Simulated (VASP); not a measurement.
Method: SCAN meta-GGA, VASP's PBE PAW potentials (set 64) (plane waves; VASP).

The input files of a VASP run:

File KPOINTS:
```
Automatic mesh
0
Gamma
6 6 6
0 0 0
```

### POSCAR
```
TlBr
1
    3.9900000000     0.0000000000     0.0000000000
    0.0000000000     3.9900000000     0.0000000000
    0.0000000000     0.0000000000     3.9900000000
Tl Br
1 1
Direct
  0.0000000000   0.0000000000   0.0000000000
  0.5000000000   0.5000000000   0.5000000000
```

INCAR:
```
SYSTEM = TlBr
PREC = Accurate; ENCUT = 520; LREAL = .FALSE.
LASPH = .TRUE.
EDIFF = 1E-6; NELM = 100; ALGO = Normal
LMAXMIX = 4; LMIXTAU = .TRUE.
ISMEAR = 0; SIGMA = 0.05
METAGGA = SCAN
IBRION = 2; NSW = 60; ISIF = 3
EDIFFG = -0.01
LWAVE = .FALSE.; LCHARG = .FALSE.
```

POTCAR, in this order: Tl_d Br (PBE.64 set). Program: vasp_std.

Unless said otherwise, spin-orbit coupling is left out, though it shifts the bands of the heavy elements here.

### Question
Estimate the energy per atom (σ→0), volume per atom, band gap (on the k-mesh).

### Answer

```yaml
energy per atom (σ→0): -46.742 eV/atom
band gap (on the k-mesh): 2.25 eV
volume_per_atom: 31.49 Å³/atom
```

**OSZICAR**
```
...
DAV:   1    -0.934847221077E+02   -0.78465E-03   -0.15195E-02   560   0.106E+00    0.157E-01
DAV:   2    -0.934840717845E+02    0.65032E-03   -0.12905E-03   560   0.315E-01    0.541E-02
DAV:   3    -0.934839733804E+02    0.98404E-04   -0.52689E-04   560   0.230E-01    0.405E-02
DAV:   4    -0.934839770346E+02   -0.36542E-05   -0.82806E-05   560   0.129E-01    0.810E-03
DAV:   5    -0.934839739119E+02    0.31227E-05   -0.80478E-05   560   0.114E-01    0.578E-03
DAV:   6    -0.934839687691E+02    0.51428E-05   -0.81020E-06   560   0.294E-02    0.265E-03
DAV:   7    -0.934839688105E+02   -0.41362E-07   -0.96854E-07   424   0.138E-02
   3 F= -.93483969E+02 E0= -.93483969E+02  d E =-.425699E-03
```

The compound is TlBr in the CsCl type structure. This run relaxes it. Symmetry was kept, so distortions that lower it aren't found.
